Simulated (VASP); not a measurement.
Here is the system:

```
CELL_PARAMETERS angstrom
      3.18810     0.00000     0.00000
     -1.59405     2.76098     0.00000
      0.00000     0.00000    21.63123
ATOMIC_POSITIONS crystal
  W  0.66667 0.33333 0.50000
  S  0.33333 0.66667 0.58233
  S  0.33333 0.66667 0.41767
```

All values below come from PBE GGA, VASP's PBE PAW potentials (set 64) (plane waves; VASP). Settings: PREC = Normal, EDIFF = 1E-5, 400 eV cut-off, 12×12×1 Γ-centred mesh, Gaussian smearing of 0.050 eV, potentials W_sv S.

Problem. The ions and cell shape at fixed volume are relaxed. Predict the relaxed structure.

Solution. 
```
CELL_PARAMETERS angstrom
      3.18631     0.00000     0.00000
     -1.59315     2.75942     0.00000
      0.00000     0.00000    21.65562
ATOMIC_POSITIONS crystal
  W  0.66667 0.33333 0.50000
  S  0.33333 0.66667 0.57254
  S  0.33333 0.66667 0.42746
```

Problem. How much energy does the relaxation gain?

Solution. The energy (σ→0) changes by -237.9 meV/atom, in 9 ionic steps.

| step | E(σ→0) (eV) | max force (eV/Å) | pressure (GPa) | volume (Å³) |
|---|---|---|---|---|
| 1 | -22.9597 | 3.088 | -4.91 | 190.40 |
| 2 | -23.4889 | 0.525 | -1.47 | 190.40 |
| 3 | -23.5576 | 0.601 | -2.55 | 190.40 |
| 4 | -23.5577 | 0.535 | -2.50 | 190.40 |
| 5 | -23.6115 | 0.286 | -1.73 | 190.40 |
| 6 | -23.6602 | 0.208 | -0.29 | 190.40 |
| 7 | -23.6624 | 0.367 | 0.19 | 190.40 |
| 8 | -23.6592 | 0.371 | -0.13 | 190.40 |
| 9 | -23.6733 | 0.016 | 0.03 | 190.40 |

The cell is a sheet with vacuum, built from WS2 (2H layered).
